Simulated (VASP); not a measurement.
# LaCr2Si2C: structure and properties in VASP, part 5 of 14

Aim: relax LaCr2Si2C, then compute properties on the relaxed cell. The start is a computed cell from the Materials Project.

VASP 6.6.1, plane waves and PAW; the level of theory is named at each step.

Still holding for the runs below: A U on the itinerant d states of such a compound is hard to justify; it moves the bands at the Fermi level and favours large moments.

So far, largest spin moment in the PAW sphere (μB): step 2 (magnetic order: ferromagnetic) 2.59; step 3 (magnetic order: antiferromagnetic within the cell) 2.77; step 4 (magnetic order: antiferromagnetic, q = (0, 0, 1/2)) 2.41.

### Step 5. Magnetic order: antiferromagnetic, q = (1/2, 1/2, 1/2)

Level of this step: rev-vdW-DF2, DFT+U (Cr d 4 eV), spin-polarised from an antiferromagnetic start; plane waves and PAW (La, Cr_pv, Si, C) (VASP).

Next, a pattern with opposite moments, which needs a doubled cell; q is given in the reciprocal vectors of the primitive cell.

The input, INCAR:

```
SYSTEM = LaCr2Si2C
PREC = Accurate
ENCUT = 520
EDIFF = 1E-06
NELM = 150
ISMEAR = 0
SIGMA = 0.05
LREAL = .FALSE.
ALGO = Normal
GGA = MK
AGGAC = 0
LUSE_VDW = .TRUE.
PARAM1 = 0.1234
PARAM2 = 0.711357
ZAB_VDW = -1.8867
LASPH = .TRUE.
NBANDS = 65
ISPIN = 2
MAGMOM = 0 0 3 -3 3 -3 0 0 0 0 0 0
LDAU = .TRUE.
LDAUTYPE = 2
LDAUL = -1 2 -1 -1
LDAUU = 0 4 0 0
LDAUJ = 0 0 0 0
LDAUPRINT = 1
LMAXMIX = 6
AMIX = 0.2
BMIX = 1E-04
AMIX_MAG = 0.8
BMIX_MAG = 1E-04
LORBIT = 11
LWAVE = .FALSE.
LCHARG = .FALSE.
KPAR = 8
ISIF = 2
```

The input, POSCAR:

```
LaCr2Si2C
1.0
    8.0414506600      0.0000000000      0.0000000000
    4.0207253300      4.0207253300      0.0000000000
    4.0207253300      0.0000000000      5.5590229800
La Cr Si C
2 4 4 2
Direct
    0.0000000000      0.0000000000      0.0000000000
    0.5000000000      0.0000000000      0.0000000000
    0.5000000000      0.5000000000      0.5000000000
    0.0000000000      0.5000000000      0.5000000000
    0.0000000000      0.0000000000      0.5000000000
    0.5000000000      0.0000000000      0.5000000000
    0.6123485050      0.5000000000      0.7753029900
    0.1123485050      0.5000000000      0.7753029900
    0.8876514950      0.5000000000      0.2246970100
    0.3876514950      0.5000000000      0.2246970100
    0.7500000000      0.0000000000      0.5000000000
    0.2500000000      0.0000000000      0.5000000000
```

The input, KPOINTS:

```
Automatic mesh
0
Gamma
6 6 6
0 0 0
```

The projector-augmented-wave data sets are La, Cr_pv, Si and C (PBE family, release 64).

The run is started by

```console
$ mpirun -np 8 vasp_std
```

Output:

```text
[... set-up lines as in an earlier step ...]
 entering main loop
       N       E                     dE             d eps       ncg     rms          rms(c)
DAV:   1     0.114932213155E+04    0.11493E+04   -0.41046E+04 14112   0.200E+03
DAV:   2     0.145815220327E+03   -0.10035E+04   -0.93435E+03 12624   0.492E+02
DAV:   3    -0.487439615429E+02   -0.19456E+03   -0.18112E+03 15426   0.198E+02
DAV:   4    -0.710508742201E+02   -0.22307E+02   -0.20741E+02 21033   0.668E+01
DAV:   5    -0.729994566127E+02   -0.19486E+01   -0.18631E+01 23182   0.189E+01    0.473E+01
DAV:   6    -0.622017920879E+02    0.10798E+02   -0.21266E+02 18568   0.631E+01    0.271E+01
DAV:   7    -0.557157520566E+02    0.64860E+01   -0.66245E+01 20639   0.447E+01    0.136E+01
DAV:   8    -0.565476926530E+02   -0.83194E+00   -0.85106E+00 21040   0.141E+01    0.882E+00
DAV:   9    -0.569473427391E+02   -0.39965E+00   -0.23805E+00 18256   0.752E+00    0.602E+00
DAV:  10    -0.571531906587E+02   -0.20585E+00   -0.11058E+00 20232   0.444E+00    0.404E+00
DAV:  11    -0.571648278102E+02   -0.11637E-01   -0.36986E-01 17568   0.256E+00    0.214E+00
DAV:  12    -0.571736893546E+02   -0.88615E-02   -0.15867E-01 17664   0.212E+00    0.941E-01
DAV:  13    -0.571846909157E+02   -0.11002E-01   -0.32453E-02 21888   0.916E-01    0.528E-01
DAV:  14    -0.571874057595E+02   -0.27148E-02   -0.12260E-02 17207   0.434E-01    0.340E-01
DAV:  15    -0.571901300759E+02   -0.27243E-02   -0.34911E-03 22408   0.307E-01    0.277E-01
DAV:  16    -0.571933507574E+02   -0.32207E-02   -0.84004E-03 16904   0.418E-01    0.183E-01
DAV:  17    -0.571937516123E+02   -0.40085E-03   -0.17505E-03 20344   0.223E-01    0.124E-01
DAV:  18    -0.571942067876E+02   -0.45518E-03   -0.74754E-04 19448   0.127E-01    0.758E-02
DAV:  19    -0.571943395537E+02   -0.13277E-03   -0.33909E-04 20680   0.768E-02    0.418E-02
DAV:  20    -0.571943674756E+02   -0.27922E-04   -0.97107E-05 17936   0.374E-02    0.284E-02
DAV:  21    -0.571943688210E+02   -0.13454E-05   -0.13978E-05 16992   0.192E-02    0.212E-02
DAV:  22    -0.571943732241E+02   -0.44031E-05   -0.14665E-05 16056   0.198E-02    0.788E-03
DAV:  23    -0.571943735699E+02   -0.34579E-06   -0.50389E-06 14352   0.141E-02
   1 F= -.57194374E+02 E0= -.57190028E+02  d E =-.869039E-02  mag=     0.0000
```

The job ended after 18 min (8 MPI ranks of AMD EPYC 7R43, shared host; peak memory 13 GiB).

From OUTCAR (step 5):

```text
   k-points           NKPTS =     46   k-points in BZ     NKDIM =     46   number of bands    NBANDS=     65

   ENCUT  =  520.0 eV  38.22 Ry    6.18 a.u.  14.95 10.57 12.76*2*pi/ulx,y,z

   NELECT =      94.0000    total number of electrons

atom =   3  type =  2  l = 2

 onsite density matrix

spin component  1

  0.5194  0.0000 -0.0467 -0.0000  0.0445
  0.0000  0.8422 -0.0000 -0.0045 -0.0000
 -0.0467 -0.0000  0.7024 -0.0000 -0.1197
 -0.0000 -0.0045 -0.0000  0.7287  0.0000
  0.0445 -0.0000 -0.1197  0.0000  0.6610

spin component  2

  0.1424 -0.0000 -0.0052  0.0000 -0.0034
 -0.0000  0.1124  0.0000 -0.0039 -0.0000
 -0.0052  0.0000  0.1183  0.0000  0.1186
  0.0000 -0.0039  0.0000  0.1569  0.0000
 -0.0034 -0.0000  0.1186  0.0000  0.2920

 occupancies and eigenvectors

  o =  0.0580  v =  0.0000  0.0000  0.0000  0.0000  0.0000  0.0364 -0.0000  0.8915 -0.0000 -0.4515      0.0000  0.0000  0.0000  0.0000  0.0000  0.0000  0.0000  0.0000  0.0000  0.0000
  o =  0.1121  v =  0.0000  0.0000  0.0000  0.0000  0.0000  0.0000  0.9961  0.0000  0.0877 -0.0000      0.0000  0.0000  0.0000  0.0000  0.0000  0.0000  0.0000  0.0000  0.0000  0.0000
  o =  0.1424  v =  0.0000  0.0000  0.0000  0.0000  0.0000  0.9990 -0.0000 -0.0209 -0.0000  0.0392      0.0000  0.0000  0.0000  0.0000  0.0000  0.0000  0.0000  0.0000  0.0000  0.0000
  o =  0.1572  v =  0.0000  0.0000  0.0000  0.0000  0.0000 -0.0000  0.0877  0.0000 -0.9961 -0.0000      0.0000  0.0000  0.0000  0.0000  0.0000  0.0000  0.0000  0.0000  0.0000  0.0000
  o =  0.3523  v =  0.0000  0.0000  0.0000  0.0000  0.0000  0.0255 -0.0000 -0.4525 -0.0000 -0.8914      0.0000  0.0000  0.0000  0.0000  0.0000  0.0000  0.0000  0.0000  0.0000  0.0000
  o =  0.5052  v =  0.9751 -0.0000  0.1159 -0.0000 -0.1893  0.0000  0.0000  0.0000  0.0000  0.0000      0.0000  0.0000  0.0000  0.0000  0.0000  0.0000  0.0000  0.0000  0.0000  0.0000
  o =  0.5605  v = -0.0679 -0.0000 -0.6563 -0.0000 -0.7514  0.0000  0.0000  0.0000  0.0000  0.0000      0.0000  0.0000  0.0000  0.0000  0.0000  0.0000  0.0000  0.0000  0.0000  0.0000
  o =  0.7285  v =  0.0000  0.0397 -0.0000  0.9992  0.0000  0.0000  0.0000  0.0000  0.0000  0.0000      0.0000  0.0000  0.0000  0.0000  0.0000  0.0000  0.0000  0.0000  0.0000  0.0000
  o =  0.8171  v =  0.2113  0.0000 -0.7456 -0.0000  0.6321  0.0000  0.0000  0.0000  0.0000  0.0000      0.0000  0.0000  0.0000  0.0000  0.0000  0.0000  0.0000  0.0000  0.0000  0.0000
  o =  0.8424  v =  0.0000 -0.9992 -0.0000  0.0397  0.0000  0.0000  0.0000  0.0000  0.0000  0.0000      0.0000  0.0000  0.0000  0.0000  0.0000  0.0000  0.0000  0.0000  0.0000  0.0000

atom =   4  type =  2  l = 2

 onsite density matrix

spin component  1

  0.1424 -0.0000 -0.0052  0.0000 -0.0034
 -0.0000  0.1124  0.0000 -0.0039 -0.0000
 -0.0052  0.0000  0.1183  0.0000  0.1186
  0.0000 -0.0039  0.0000  0.1569 -0.0000
 -0.0034 -0.0000  0.1186 -0.0000  0.2920

spin component  2

  0.5194  0.0000 -0.0467 -0.0000  0.0445
  0.0000  0.8422 -0.0000 -0.0045  0.0000
 -0.0467 -0.0000  0.7024 -0.0000 -0.1197
 -0.0000 -0.0045 -0.0000  0.7287  0.0000
  0.0445  0.0000 -0.1197  0.0000  0.6610

 occupancies and eigenvectors

  o =  0.0580  v =  0.0364 -0.0000  0.8915 -0.0000 -0.4515  0.0000  0.0000  0.0000  0.0000  0.0000      0.0000  0.0000  0.0000  0.0000  0.0000  0.0000  0.0000  0.0000  0.0000  0.0000
  o =  0.1121  v =  0.0000  0.9961  0.0000  0.0877  0.0000  0.0000  0.0000  0.0000  0.0000  0.0000      0.0000  0.0000  0.0000  0.0000  0.0000  0.0000  0.0000  0.0000  0.0000  0.0000
  o =  0.1424  v =  0.9990 -0.0000 -0.0209 -0.0000  0.0392  0.0000  0.0000  0.0000  0.0000  0.0000      0.0000  0.0000  0.0000  0.0000  0.0000  0.0000  0.0000  0.0000  0.0000  0.0000
  o =  0.1572  v =  0.0000 -0.0877  0.0000  0.9961 -0.0000  0.0000  0.0000  0.0000  0.0000  0.0000      0.0000  0.0000  0.0000  0.0000  0.0000  0.0000  0.0000  0.0000  0.0000  0.0000
[...]
o =  0.3523  v = -0.0255 -0.0000  0.4525  0.0000 -0.8914  0.0000  0.0000  0.0000  0.0000  0.0000      0.0000  0.0000  0.0000  0.0000  0.0000  0.0000  0.0000  0.0000  0.0000  0.0000
  o =  0.5052  v =  0.0000  0.0000  0.0000  0.0000  0.0000  0.9751  0.0000  0.1159 -0.0000  0.1893      0.0000  0.0000  0.0000  0.0000  0.0000  0.0000  0.0000  0.0000  0.0000  0.0000
  o =  0.5605  v =  0.0000  0.0000  0.0000  0.0000  0.0000  0.0679 -0.0000  0.6563 -0.0000 -0.7514      0.0000  0.0000  0.0000  0.0000  0.0000  0.0000  0.0000  0.0000  0.0000  0.0000
  o =  0.7285  v =  0.0000  0.0000  0.0000  0.0000  0.0000  0.0000 -0.9992 -0.0000 -0.0397 -0.0000      0.0000  0.0000  0.0000  0.0000  0.0000  0.0000  0.0000  0.0000  0.0000  0.0000
  o =  0.8171  v =  0.0000  0.0000  0.0000  0.0000  0.0000  0.2113  0.0000 -0.7456  0.0000 -0.6321      0.0000  0.0000  0.0000  0.0000  0.0000  0.0000  0.0000  0.0000  0.0000  0.0000
  o =  0.8424  v =  0.0000  0.0000  0.0000  0.0000  0.0000  0.0000  0.0397 -0.0000 -0.9992 -0.0000      0.0000  0.0000  0.0000  0.0000  0.0000  0.0000  0.0000  0.0000  0.0000  0.0000

 E-fermi :   9.6318

 spin component 1
 k-point     1 :       0.0000    0.0000    0.0000
  band No.  band energies     occupation
    ...
     42       8.1227      1.00000
     43       8.1229      1.00000
     44       8.4283      1.00000
     45       9.1503      1.00000
     46       9.4514      1.00000
     47      10.1492      0.00000
     48      10.1509      0.00000
     49      10.1560      0.00000
     50      10.1957      0.00000
     51      10.2365      0.00000
    ...

 k-point     2 :       0.1667    0.0000   -0.0000
  band No.  band energies     occupation
    ...
     43       8.1924      1.00000
     44       8.3497      1.00000
     45       9.1657      1.00000
     46       9.4242      1.00000
     47       9.5265      0.99855
     48       9.9930      0.00000
     49      10.2979      0.00000
     50      10.3375      0.00000
     51      10.5926      0.00000
     52      10.7576      0.00000
    ...

Total vdW correction in eV:     11.6902131

  Total       11.7480373     11.7480373      1.8917253      0.8183505      0.0000000      0.0000000
  in kB      104.7221676    104.7221676     16.8628659      7.2947877      0.0000000      0.0000000
  external PRESSURE =      75.4357337 kB  Pullay stress =       0.0000000 kB

 POSITION                                       TOTAL-FORCE (eV/Angst)
 -----------------------------------------------------------------------------------
      0.00000      0.00000      0.00000        -0.000000      0.000000      0.000000
      4.02073      0.00000      0.00000        -0.000000      0.000000      0.000000
      8.04145      2.01036      2.77951        -0.000000     -0.000000      0.000000
      4.02073      2.01036      2.77951         0.000000      0.000000      0.000000
      2.01036      0.00000      2.77951         0.000000      0.000000      0.000000
      6.03109      0.00000      2.77951         0.000000     -0.000000      0.000000
     10.05181      2.01036      4.30993        -0.000000      0.000000      0.917517
      6.03109      2.01036      4.30993        -0.000000      0.000000      0.917517
     10.05181      2.01036      1.24910         0.000000     -0.000000     -0.917517
      6.03109      2.01036      1.24910         0.000000     -0.000000     -0.917517
      8.04145      0.00000      2.77951         0.000000      0.000000     -0.000000
      4.02073      0.00000      2.77951        -0.000000      0.000000      0.000000
 -----------------------------------------------------------------------------------
    total drift:                                0.000000      0.000000      0.000000

  FREE ENERGIE OF THE ION-ELECTRON SYSTEM (eV)
  ---------------------------------------------------
  free  energy   TOTEN  =       -57.1943735699 eV

  energy  without entropy=      -57.1856831764  energy(sigma->0) =      -57.19002837

Total vdW correction in eV:     11.6902080

 magnetization (x)
# of ion       s       p       d       f       tot
--------------------------------------------------
    1        0.000   0.000   0.000   0.000   0.000
    2        0.000   0.000   0.000   0.000   0.000
    3        0.019   0.035   2.624   0.000   2.678
    4       -0.019  -0.035  -2.624   0.000  -2.678
    5        0.019   0.035   2.624   0.000   2.678
    6       -0.019  -0.035  -2.624   0.000  -2.678
    7        0.000   0.000   0.000   0.000   0.000
    8        0.000   0.000   0.000   0.000   0.000
    9        0.000   0.000   0.000   0.000   0.000
   10        0.000   0.000   0.000   0.000   0.000
   11        0.000   0.000   0.000   0.000   0.000
   12        0.000   0.000   0.000   0.000   0.000
--------------------------------------------------
tot          0.000   0.000   0.000   0.000   0.000

[... 1 part as in an earlier step ...]

[... 14 further parts left out ...]
```

At this level the cell is under a pressure of 7.5 GPa, so at these settings it is away from equilibrium.

Numbers from this step:

- SCF cycles: 23
- irreducible k-points: 46
- symmetry operations: 8
- free energy (TOTEN): -57.1944 eV
- energy at zero smearing: -57.1900 eV
- Fermi energy: 9.632 eV
- pressure: 7.544 GPa

Spin moment in the PAW sphere by atom:

```
atom  spin moment in the PAW sphere (μB)
 La1                                0.00
 La2                                0.00
 Cr3                                2.68
 Cr4                               -2.68
 Cr5                                2.68
 Cr6                               -2.68
 Si7                                0.00
 Si8                                0.00
 Si9                                0.00
Si10                                0.00
 C11                                0.00
 C12                                0.00
```

Force by atom:

```
atom  x (eV/Å)  y (eV/Å)  z (eV/Å)   size
 La1     0.000     0.000     0.000  0.000
 La2     0.000     0.000     0.000  0.000
 Cr3     0.000     0.000     0.000  0.000
 Cr4     0.000     0.000     0.000  0.000
 Cr5     0.000     0.000     0.000  0.000
 Cr6     0.000     0.000     0.000  0.000
 Si7     0.000     0.000     0.918  0.918
 Si8     0.000     0.000     0.918  0.918
 Si9     0.000     0.000    -0.918  0.918
Si10     0.000     0.000    -0.918  0.918
 C11     0.000     0.000     0.000  0.000
 C12     0.000     0.000     0.000  0.000
```

The energy lies +55.6 meV an atom from the first pattern. The run ends antiferromagnetic with a largest moment of 2.68 μB, and the mesh shows no gap.

(Continued in part 6 of 14.)

[Lines on the potential files, build, host, timing and source positions are cut from VASP's logs without a mark.]

[Logs are printed without paths, hosts, clocks, repeated set-up lines and the standing remarks that a program may print on its own settings, such as how far it seeks lower states.]

[Hosts, paths, dates, database ids (printed as entryN), source tags and the programs' standing remarks are cut or masked in the printed files.]

[A measured line is paired with the nearest computed mode of its activity, which favours agreement.]

[In band tables of VASP the shares of atoms and orbitals are scaled to a sum of 1 inside the atoms' spheres.]
